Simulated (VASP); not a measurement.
Given:

```
AuCu
1.0
    2.80000     0.00000     0.00000
    0.00000     2.80000     0.00000
    0.00000     0.00000     3.67000
Cu Au
1 1
Cartesian
  0.00000   0.00000   0.00000
  1.40000   1.40000   1.83500
```

All values below come from PBE GGA, VASP's PBE PAW potentials (set 64) (plane waves; VASP). Settings: 300 eV cut-off, 12×12×10 Γ-centred mesh, Gaussian smearing of 0.27 eV, potentials Cu Au.

At this cut-off the stress carries a Pulay error, which pulls relaxed volumes low. Energy and stress use the plane-wave basis of the starting cell.

Q: The ions, cell shape and volume are relaxed. Which structure does the run end with?

A: 
```
AuCu
1.0
    2.85580     0.00000     0.00000
    0.00000     2.85580     0.00000
    0.00000     0.00000     3.63394
Cu Au
1 1
Cartesian
  0.00000   0.00000   0.00000
  1.42790   1.42790   1.81697
```
Space group P4/mmm (123), at a tolerance of 0.03 Å.

Q: How do energy and volume change from the first to the last step?

A: The energy (σ→0) changes by -8.7 meV/atom and the volume by +3.0 %, in 7 ionic steps.

```csv
step,E(σ→0) (eV),max force (eV/Å),pressure (GPa),volume (Å³)
1,-7.0436,0.000,5.22,28.77
2,-7.0378,0.000,-5.88,30.77
3,-7.0579,0.000,-0.17,29.69
4,-7.0579,0.000,-0.05,29.67
5,-7.0588,0.000,0.01,29.66
6,-7.0605,0.000,-0.07,29.65
7,-7.0610,0.000,0.05,29.64
```

The structure is a typed CuAu crystal. This run relaxes it. Symmetry was kept, so distortions that lower it aren't found. The run is one of a series of settings (EDIFFG = -0.01, IBRION = 2, ISIF = 3, NSW = 50 against the base run), some of them coarse on purpose.
